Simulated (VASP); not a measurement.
Output of a VASP run:

**OSZICAR**
```
       N       E                     dE             d eps       ncg     rms          rms(c)
DAV:   1     0.588652671054E+03    0.58865E+03   -0.31717E+04   944   0.136E+03
DAV:   2    -0.681373587291E+01   -0.59547E+03   -0.57292E+03  1172   0.415E+02
DAV:   3    -0.460643995954E+02   -0.39251E+02   -0.39022E+02  1062   0.116E+02
DAV:   4    -0.470475364787E+02   -0.98314E+00   -0.98126E+00  1529   0.167E+01
DAV:   5    -0.470585222798E+02   -0.10986E-01   -0.10984E-01  1141   0.161E+00    0.413E+01
DAV:   6    -0.379885641387E+02    0.90700E+01   -0.73638E+01  1073   0.757E+01    0.283E+01
DAV:   7    -0.370852860160E+02    0.90328E+00   -0.25910E+01   984   0.623E+01    0.172E+01
DAV:   8    -0.354136132571E+02    0.16717E+01   -0.24302E+00  1204   0.177E+01    0.627E+00
DAV:   9    -0.353712619874E+02    0.42351E-01   -0.40041E-01  1098   0.747E+00    0.448E+00
DAV:  10    -0.354193100096E+02   -0.48048E-01   -0.17973E-01  1034   0.364E+00    0.251E+00
DAV:  11    -0.354549235557E+02   -0.35614E-01   -0.21845E-02  1071   0.180E+00    0.164E+00
DAV:  12    -0.354728886092E+02   -0.17965E-01   -0.12545E-02  1083   0.822E-01    0.681E-01
DAV:  13    -0.354756113503E+02   -0.27227E-02   -0.62247E-03  1081   0.703E-01    0.174E-01
DAV:  14    -0.354761769139E+02   -0.56556E-03   -0.65306E-04  1168   0.171E-01    0.106E-01
DAV:  15    -0.354769341350E+02   -0.75722E-03   -0.23401E-04  1146   0.110E-01    0.674E-02
DAV:  16    -0.354772877175E+02   -0.35358E-03   -0.30684E-04  1066   0.126E-01    0.431E-02
DAV:  17    -0.354773066752E+02   -0.18958E-04   -0.55093E-05   999   0.371E-02    0.197E-02
DAV:  18    -0.354773081246E+02   -0.14494E-05   -0.19972E-06   913   0.144E-02    0.707E-03
DAV:  19    -0.354773084823E+02   -0.35774E-06   -0.12066E-06   759   0.764E-03
   1 F= -.35477308E+02 E0= -.35477308E+02  d E =-.878961E-12  mag=     1.0000
```

### OUTCAR
```
------------------------ aborting loop because EDIFF is reached ----------------------------------------
  FORCE on cell =-STRESS in cart. coord.  units (eV):
  Direction    XX          YY          ZZ          XY          YZ          ZX
  --------------------------------------------------------------------------------------
  Total       -5.0626080     -5.0626068     -5.1362962     -0.0000002     -0.0000000      0.0000000
  in kB      -74.2405550    -74.2405380    -75.3211549     -0.0000036     -0.0000000      0.0000000
  external PRESSURE =     -74.6007493 kB  Pullay stress =       0.0000000 kB
  volume of cell :      109.26
      direct lattice vectors                 reciprocal lattice vectors
     3.649525000  2.107054000  2.367993000     0.137004131  0.079099381  0.140766182
    -3.649525000  2.107054000  2.367993000    -0.137004131  0.079099381  0.140766182
     0.000000000 -4.214108000  2.367993000     0.000000000 -0.158198762  0.140766182
 POSITION                                       TOTAL-FORCE (eV/Angst)
 -----------------------------------------------------------------------------------
      0.00000      0.00000      0.00000        -0.000000     -0.000000      0.000000
      0.00000      0.00000      3.55199         0.000000     -0.000000     -0.000000
      1.16321      0.86050      2.52582         0.196667      0.152459     -0.201218
     -1.16321     -0.86050      4.57816        -0.196667     -0.152459      0.201218
     -1.32682      0.57712      2.52582        -0.230367      0.094089     -0.201218
      1.32682     -0.57712      4.57816         0.230367     -0.094089      0.201218
      0.16361     -1.43762      2.52582         0.033700     -0.246549     -0.201218
     -0.16361      1.43762      4.57816        -0.033700      0.246549      0.201218
 -----------------------------------------------------------------------------------
    total drift:                                0.000000     -0.000000     -0.000000
  FREE ENERGIE OF THE ION-ELECTRON SYSTEM (eV)
  ---------------------------------------------------
  free  energy   TOTEN  =       -35.4773084823 eV

  energy  without entropy=      -35.4773084823  energy(sigma->0) =      -35.47730848

 total charge

# of ion       s       p       d       tot
------------------------------------------
    1        1.950   5.572   0.016   7.538
    2        0.468   6.653   3.846  10.966
    3        1.781   4.334   0.000   6.115
    4        1.781   4.334   0.000   6.115
    5        1.781   4.334   0.000   6.115
    6        1.781   4.334   0.000   6.115
    7        1.781   4.334   0.000   6.115
    8        1.781   4.334   0.000   6.115
--------------------------------------------------
tot         13.104  38.226   3.862  55.192

 magnetization (x)

# of ion       s       p       d       tot
------------------------------------------
    1        0.000  -0.000   0.000   0.000
    2        0.015   0.016   1.185   1.216
    3       -0.000  -0.032   0.000  -0.032
    4       -0.000  -0.032   0.000  -0.032
    5       -0.000  -0.032   0.000  -0.032
    6       -0.000  -0.032   0.000  -0.032
    7       -0.000  -0.032   0.000  -0.032
    8       -0.000  -0.032   0.000  -0.032
--------------------------------------------------
tot          0.015  -0.178   1.185   1.022
```
(Selected blocks of OUTCAR.)

File POSCAR:
```
KCrF6
1
    3.6495250000     2.1070540000     2.3679930000
   -3.6495250000     2.1070540000     2.3679930000
    0.0000000000    -4.2141080000     2.3679930000
K Cr F
1 1 6
Direct
  0.0000000000   0.0000000000   0.0000000000
  0.5000000000   0.5000000000   0.5000000000
  0.5829800000   0.2642500000   0.2194200000
  0.4170200000   0.7357500000   0.7805800000
  0.2194200000   0.5829800000   0.2642500000
  0.7805800000   0.4170200000   0.7357500000
  0.2642500000   0.2194200000   0.5829800000
  0.7357500000   0.7805800000   0.4170200000
```

Q: Write an INCAR and KPOINTS that could have produced this output.

A: This is not unique; one that fits is the input of the run itself, PBEsol GGA + U (Dudarev), plane waves, VASP's PBE PAW potentials (set 64).

### INCAR
```
ALGO=Normal
EDIFF=1E-6
ENCUT=400
GGA=PS
ISIF=2
ISMEAR=-1
ISPIN=2
LASPH=.TRUE.
LCHARG=.FALSE.
LDAU=.TRUE.
LDAUJ=0 0 0
LDAUL=-1 2 -1
LDAUTYPE=2
LDAUU=0 8.0 0
LMAXMIX=4
LORBIT=11
LREAL=.FALSE.
LWAVE=.FALSE.
NELM=100
PREC=Accurate
SIGMA=0.02
SYSTEM=KCrF6
```

File KPOINTS:
```
K-points
0
G
  3 3 3
```

POTCAR, in this order: K_sv Cr_pv F (PBE.64 set). Program: vasp_std. The INCAR's line for the spin-polarised start is left out here.

At this cut-off the stress carries a Pulay error, which pulls relaxed volumes low. The run has a spin-polarised start. Other spin orders were not tried in this run.

The structure comes from a computed database's KCrF6 entry (R-3); how it stands against other phases isn't given here. The cell was not relaxed at this level. The k-mesh is coarse (spacing up to 0.44 per Å, 2π included), so the numbers may not be converged in it. The run is one of a series of settings (LDAU = .TRUE., LDAUJ = 0 0 0, LDAUL = -1 2 -1, LDAUTYPE = 2, LDAUU = 0 8.0 0 against the base run), some of them coarse on purpose.
